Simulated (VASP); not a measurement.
# GdTl3 (Pm-3m) in VASP: single point with PBEsol+U

Aim: the single point of GdTl3 with PBEsol+U.

Program: VASP 6.6.1. These are calculated values, not measurements. Logs are shortened: lines on timing, memory, paths and dates and some standing lists are left out, and cuts for length are marked.

### Step 1. The cell of the first run

Symmetry: Pm-3m, No. 221, cubic system. Conventional cell: a = 4.690 Å, b = 4.690 Å, c = 4.690 Å, α = 90.00°, β = 90.00°, γ = 90.00°. Gd (site symmetry m-3m) has 12 Tl at 3.32 Å within 4.4 Å. Within 4.4 Å of Tl (site symmetry 4/mmm) lie 4 Gd at 3.32 Å and 8 Tl at 3.32 Å.

### Step 2. Single point, PBEsol+U, collinear spin, ferromagnetic start

Contents of INCAR:

```
SYSTEM = GdTl3
PREC = Accurate
ENCUT = 520
EDIFF = 1E-7
ISMEAR = 0
SIGMA = 0.05
LREAL = .FALSE.
LASPH = .TRUE.
NELM = 150
ALGO = Normal
ISIF = 2
LWAVE = .FALSE.
LCHARG = .FALSE.
ISPIN = 2
MAGMOM = 7 0 0 0
LORBIT = 11
LMAXMIX = 6
LDAU = .TRUE.
LDAUTYPE = 2
LDAUL = 3 -1
LDAUU = 6 0
LDAUJ = 0 0
LDAUPRINT = 1
GGA = PS
NBANDS = 40
```

Contents of KPOINTS:

```
Automatic mesh
0
G
  6 6 6
  0 0 0
```

Contents of POSCAR:

```
GdTl3
1.0
    4.6899983482      0.0000000000      0.0000000000
    0.0000000000      4.6899983482      0.0000000000
    0.0000000000      0.0000000000      4.6899983482
Gd Tl
1 3
Direct
    0.0000000000      0.0000000000      0.0000000000
    0.0000000000      0.5000000000      0.5000000000
    0.5000000000      0.5000000000      0.0000000000
    0.5000000000      0.0000000000      0.5000000000
```

Potentials or basis: VASP PAW PBE potentials, release 64 (Gd, Tl_d).

On the command line:

```
cat potpaw_PBE.64/Gd/POTCAR potpaw_PBE.64/Tl_d/POTCAR > POTCAR
mpirun -np 1 vasp_std > vasp.out
```

OUTCAR:

```text
SYSTEM = GdTl3
   PREC = Accurate
   ENCUT = 520
   EDIFF = 1E-7
   ISMEAR = 0
   LREAL = .FALSE.
   LASPH = .TRUE.
   NELM = 150
   ISIF = 2
   ISPIN = 2
   LORBIT = 11
   GGA = PS

 ion  position               nearest neighbor table
   1  0.000  0.000  0.000-   2 3.32   3 3.32   4 3.32   2 3.32   4 3.32   2 3.32   3 3.32   2 3.32
                             3 3.32   4 3.32   4 3.32   3 3.32
   2  0.000  0.500  0.500-   1 3.32   3 3.32   4 3.32   1 3.32   3 3.32   1 3.32   4 3.32   1 3.32
                             3 3.32   4 3.32   3 3.32   4 3.32
   3  0.500  0.500  0.000-   1 3.32   2 3.32   4 3.32   2 3.32   4 3.32   1 3.32   4 3.32   4 3.32
                             1 3.32   2 3.32   2 3.32   1 3.32
   4  0.500  0.000  0.500-   1 3.32   2 3.32   3 3.32   1 3.32   3 3.32   2 3.32   3 3.32   3 3.32
                             1 3.32   2 3.32   1 3.32   2 3.32

  LATTYP: Found a simple cubic cell.
 ALAT       =     4.6899983482

  Lattice vectors:

 A1 = (   4.6899983482,   0.0000000000,   0.0000000000)
 A2 = (   0.0000000000,   4.6899983482,   0.0000000000)
 A3 = (   0.0000000000,   0.0000000000,   4.6899983482)

Analysis of symmetry for initial positions (statically):
=====================================================================
 Subroutine PRICEL returns:
 Original cell was already a primitive cell.

 Routine SETGRP: Setting up the symmetry group for a
 simple cubic supercell.

 Subroutine GETGRP returns: Found 48 space group operations
 (whereof 48 operations were pure point group operations)
 out of a pool of 48 trial point group operations.

The static configuration has the point symmetry O_h .

Analysis of symmetry for dynamics (positions and initial velocities):
=====================================================================
 Subroutine PRICEL returns:
 Original cell was already a primitive cell.

 Routine SETGRP: Setting up the symmetry group for a
 simple cubic supercell.

 Subroutine GETGRP returns: Found 48 space group operations
 (whereof 48 operations were pure point group operations)
 out of a pool of 48 trial point group operations.

The dynamic configuration has the point symmetry O_h .

Analysis of structural, dynamic, and magnetic symmetry:
=====================================================================
 Subroutine PRICEL returns:
 Original cell was already a primitive cell.

 Routine SETGRP: Setting up the symmetry group for a
 simple cubic supercell.

 Subroutine GETGRP returns: Found 48 space group operations
 (whereof 48 operations were pure point group operations)
 out of a pool of 48 trial point group operations.

The overall configuration has the point symmetry O_h .

 Subroutine INISYM returns: Found 48 space group operations
 (whereof 48 operations are pure point group operations),
 and found     1 'primitive' translations

----------------------------------------------------------------------------------------

                                     Primitive cell

  volume of cell :     103.1616
[... 143 lines left out ...]
  0.0000 -0.0000 -0.0000 -0.0000 -0.0000 -0.0000  0.9904

spin component  2

  0.0022 -0.0000 -0.0006  0.0000  0.0000  0.0000 -0.0000
 -0.0000  0.0016  0.0000 -0.0000 -0.0000 -0.0000  0.0000
 -0.0006  0.0000  0.0025 -0.0000 -0.0000  0.0000 -0.0000
  0.0000 -0.0000 -0.0000  0.0017 -0.0000 -0.0000 -0.0000
  0.0000 -0.0000 -0.0000 -0.0000  0.0025 -0.0000  0.0006
  0.0000 -0.0000  0.0000 -0.0000 -0.0000  0.0030  0.0000
 -0.0000  0.0000 -0.0000 -0.0000  0.0006  0.0000  0.0022

 occupancies and eigenvectors

  o =  0.0016  v =  0.0000  0.0000  0.0000  0.0000  0.0000  0.0000  0.0000  0.0000  1.0000  0.0000  0.0000  0.0000  0.0000 -0.0000      0.0000  0.0000  0.0000  0.0000  0.0000  0.0000  0.0000  0.0000  0.0000  0.0000  0.0000  0.0000  0.0000  0.0000
  o =  0.0017  v =  0.0000  0.0000  0.0000  0.0000  0.0000  0.0000  0.0000  0.7906 -0.0000  0.6124  0.0001 -0.0002 -0.0000  0.0002      0.0000  0.0000  0.0000  0.0000  0.0000  0.0000  0.0000  0.0000  0.0000  0.0000  0.0000  0.0000  0.0000  0.0000
  o =  0.0017  v =  0.0000  0.0000  0.0000  0.0000  0.0000  0.0000  0.0000 -0.0000 -0.0000 -0.0000  1.0000  0.0006  0.0000 -0.0008      0.0000  0.0000  0.0000  0.0000  0.0000  0.0000  0.0000  0.0000  0.0000  0.0000  0.0000  0.0000  0.0000  0.0000
  o =  0.0017  v =  0.0000  0.0000  0.0000  0.0000  0.0000  0.0000  0.0000 -0.0002  0.0000 -0.0002  0.0010 -0.6124 -0.0000  0.7906      0.0000  0.0000  0.0000  0.0000  0.0000  0.0000  0.0000  0.0000  0.0000  0.0000  0.0000  0.0000  0.0000  0.0000
  o =  0.0030  v =  0.0000  0.0000  0.0000  0.0000  0.0000  0.0000  0.0000 -0.0000  0.0000  0.0000  0.0000 -0.0003 -1.0000 -0.0002      0.0000  0.0000  0.0000  0.0000  0.0000  0.0000  0.0000  0.0000  0.0000  0.0000  0.0000  0.0000  0.0000  0.0000
  o =  0.0030  v =  0.0000  0.0000  0.0000  0.0000  0.0000  0.0000  0.0000  0.6124  0.0000 -0.7906  0.0000  0.0000 -0.0000  0.0000      0.0000  0.0000  0.0000  0.0000  0.0000  0.0000  0.0000  0.0000  0.0000  0.0000  0.0000  0.0000  0.0000  0.0000
  o =  0.0030  v =  0.0000  0.0000  0.0000  0.0000  0.0000  0.0000  0.0000  0.0000  0.0000 -0.0000  0.0000 -0.7906  0.0004 -0.6124      0.0000  0.0000  0.0000  0.0000  0.0000  0.0000  0.0000  0.0000  0.0000  0.0000  0.0000  0.0000  0.0000  0.0000
  o =  0.9902  v =  0.0000  1.0000 -0.0000  0.0000 -0.0000  0.0000  0.0000  0.0000  0.0000  0.0000  0.0000  0.0000  0.0000  0.0000      0.0000  0.0000  0.0000  0.0000  0.0000  0.0000  0.0000  0.0000  0.0000  0.0000  0.0000  0.0000  0.0000  0.0000
  o =  0.9904  v =  0.0000 -0.0000 -0.0000  0.0000  0.7901 -0.0343  0.6120  0.0000  0.0000  0.0000  0.0000  0.0000  0.0000  0.0000      0.0000  0.0000  0.0000  0.0000  0.0000  0.0000  0.0000  0.0000  0.0000  0.0000  0.0000  0.0000  0.0000  0.0000
  o =  0.9904  v = -0.6124  0.0000  0.7906  0.0000 -0.0000 -0.0000  0.0000  0.0000  0.0000  0.0000  0.0000  0.0000  0.0000  0.0000      0.0000  0.0000  0.0000  0.0000  0.0000  0.0000  0.0000  0.0000  0.0000  0.0000  0.0000  0.0000  0.0000  0.0000
  o =  0.9904  v =  0.0000 -0.0000  0.0000 -0.0000  0.0271  0.9994  0.0210  0.0000  0.0000  0.0000  0.0000  0.0000  0.0000  0.0000      0.0000  0.0000  0.0000  0.0000  0.0000  0.0000  0.0000  0.0000  0.0000  0.0000  0.0000  0.0000  0.0000  0.0000
  o =  0.9904  v =  0.0000  0.0000  0.0000 -0.9975  0.0430 -0.0000 -0.0555  0.0000  0.0000  0.0000  0.0000  0.0000  0.0000  0.0000      0.0000  0.0000  0.0000  0.0000  0.0000  0.0000  0.0000  0.0000  0.0000  0.0000  0.0000  0.0000  0.0000  0.0000
  o =  0.9904  v =  0.0000  0.0000  0.0000  0.0702  0.6109 -0.0000 -0.7886  0.0000  0.0000  0.0000  0.0000  0.0000  0.0000  0.0000      0.0000  0.0000  0.0000  0.0000  0.0000  0.0000  0.0000  0.0000  0.0000  0.0000  0.0000  0.0000  0.0000  0.0000
  o =  0.9904  v = -0.7906 -0.0000 -0.6124 -0.0000  0.0000  0.0000 -0.0000  0.0000  0.0000  0.0000  0.0000  0.0000  0.0000  0.0000      0.0000  0.0000  0.0000  0.0000  0.0000  0.0000  0.0000  0.0000  0.0000  0.0000  0.0000  0.0000  0.0000  0.0000

 number of electron      56.9999997 magnetization       7.2048557

 Free energy of the ion-electron system (eV)
  ---------------------------------------------------
  ext. energy  EPLUGINS =         0.00000000
  ---------------------------------------------------
  free energy    TOTEN  =       -20.94044323 eV

  energy without entropy =      -20.93801695  energy(sigma->0) =      -20.93923009

 E-fermi :   6.7100     XC(G=0): -11.0167

 val. band max:        6.6896969819   @ k =   0.3333   0.3333   0.0000
 cond. band min:       6.7373693806   @ k =   0.3333   0.3333   0.0000
 fundamental gap:      0.0476723987
 Fermi energy:         6.7099629506

 spin component 1

 k-point     1 :       0.0000    0.0000    0.0000
  band No.  band energies     occupation
      1     -38.9952      1.00000
      2     -16.3330      1.00000
      3     -16.3330      1.00000
      4     -16.3330      1.00000
      5      -5.2429      1.00000
      6      -5.2092      1.00000
[... 849 lines left out ...]
     39      10.4201      0.00000
     40      15.3647      0.00000
 Fermi energy:         6.7099629506

 spin component 2

 k-point     1 :       0.0000    0.0000    0.0000
  band No.  band energies     occupation
      1     -35.8005      1.00000
      2     -14.0612      1.00000
      3     -14.0612      1.00000
      4     -14.0612      1.00000
      5      -5.2513      1.00000
      6      -5.2135      1.00000
[... 849 lines left out ...]
     39      11.3798      0.00000
     40      15.6691      0.00000

------------------------ aborting loop because EDIFF is reached ----------------------------------------

  FORCE on cell =-STRESS in cart. coord.  units (eV):
  Direction    XX          YY          ZZ          XY          YZ          ZX
  --------------------------------------------------------------------------------------
  -------------------------------------------------------------------------------------
  Total        0.1519466      0.1519466      0.1519466      0.0000000     -0.0000000      0.0000000
  in kB        2.3598448      2.3598448      2.3598448      0.0000000     -0.0000000      0.0000000
  external PRESSURE =       2.3598448 kB  Pullay stress =       0.0000000 kB

 VOLUME and BASIS-vectors are now :
 -----------------------------------------------------------------------------
  energy-cutoff  :      520.00
  volume of cell :      103.16
      direct lattice vectors                 reciprocal lattice vectors
     4.689998348  0.000000000  0.000000000     0.213219691  0.000000000  0.000000000
     0.000000000  4.689998348  0.000000000     0.000000000  0.213219691  0.000000000
     0.000000000  0.000000000  4.689998348     0.000000000  0.000000000  0.213219691

 POSITION                                       TOTAL-FORCE (eV/Angst)
 -----------------------------------------------------------------------------------
      0.00000      0.00000      0.00000         0.000000      0.000000      0.000000
      0.00000      2.34500      2.34500         0.000000      0.000000      0.000000
      2.34500      2.34500      0.00000         0.000000      0.000000      0.000000
      2.34500      0.00000      2.34500         0.000000      0.000000      0.000000
 -----------------------------------------------------------------------------------
    total drift:                                0.000000      0.000000      0.000000

  FREE ENERGIE OF THE ION-ELECTRON SYSTEM (eV)
  ---------------------------------------------------
  free  energy   TOTEN  =       -20.9404432323 eV

  energy  without entropy=      -20.9380169457  energy(sigma->0) =      -20.93923009

 total charge

# of ion       s       p       d       f       tot
--------------------------------------------------
    1        2.026   5.572   0.600   6.943  15.141
    2        1.103   0.571   9.625   0.000  11.299
    3        1.103   0.571   9.625   0.000  11.299
    4        1.103   0.571   9.625   0.000  11.299
--------------------------------------------------
tot          5.334   7.286  29.476   6.943  49.038

 magnetization (x)

# of ion       s       p       d       f       tot
--------------------------------------------------
    1       -0.003  -0.079   0.125   6.912   6.955
    2       -0.007  -0.005   0.001   0.000  -0.011
    3       -0.007  -0.005   0.001   0.000  -0.011
    4       -0.007  -0.005   0.001   0.000  -0.011
--------------------------------------------------
tot         -0.025  -0.093   0.127   6.912   6.922
```

Wall time 2.5 min (1 thread of Intel Xeon Platinum 8488C (Sapphire Rapids), shared host); peak memory 0.32 GiB.

Results:

* Free energy: -20.9404 eV
* Pressure: 0.2 GPa
* Net moment: 7.20 μB per cell
* Site moments: Gd +6.96; Tl -0.01 μB
* Valence electrons inside the program's atomic spheres: Gd 15.14; Tl 11.30

Levels at points of the mesh, in eV from the Fermi level:
Spin up:
| k point | band 28 | band 29 | band 30 | band 31 | band 32 | band 33 | band 34 | band 35 | band 36 | band 37 |
| --- | --- | --- | --- | --- | --- | --- | --- | --- | --- | --- |
| (0.00, 0.00, 0.00) | -3.92 | -3.92 | -1.28 | -1.28 | -1.28 | 2.05 | 2.05 | 2.05 | 2.64 | 2.64 |
| (0.50, 0.00, 0.00) | -7.62 | -3.22 | -1.32 | -1.32 | -0.90 | 1.01 | 1.98 | 1.98 | 1.99 | 2.93 |
| (0.50, 0.50, 0.00) | -6.24 | -6.24 | -3.60 | -0.37 | -0.37 | 1.17 | 2.12 | 2.20 | 2.54 | 2.54 |
| (0.50, 0.50, 0.50) | -5.83 | -5.83 | -3.32 | -2.08 | -2.08 | -2.08 | 2.32 | 2.67 | 2.67 | 3.71 |
Spin down:
```tsv
k point	band 23	band 24	band 25	band 26	band 27	band 28
(0.00, 0.00, 0.00)	-1.23	-1.23	-1.23	2.48	2.48	2.48
(0.50, 0.00, 0.00)	-1.08	-1.08	-0.53	1.43	1.82	1.82
(0.50, 0.50, 0.00)	-3.39	0.04	0.04	1.19	2.18	2.18
(0.50, 0.50, 0.50)	-3.39	-1.90	-1.90	-1.90	2.84	2.84
```

Eigenvalues of the final occupation matrices:
```
    site  spin  trace                         eigenvalues
site 1 f     1   6.93  0.99 0.99 0.99 0.99 0.99 0.99 0.99
site 1 f     2   0.02  0.00 0.00 0.00 0.00 0.00 0.00 0.00
```

Caveat: the PAW data sets were made with another functional, which shifts forces and pressure a little; spin-orbit coupling is left out, which moves the levels of the heavy elements.
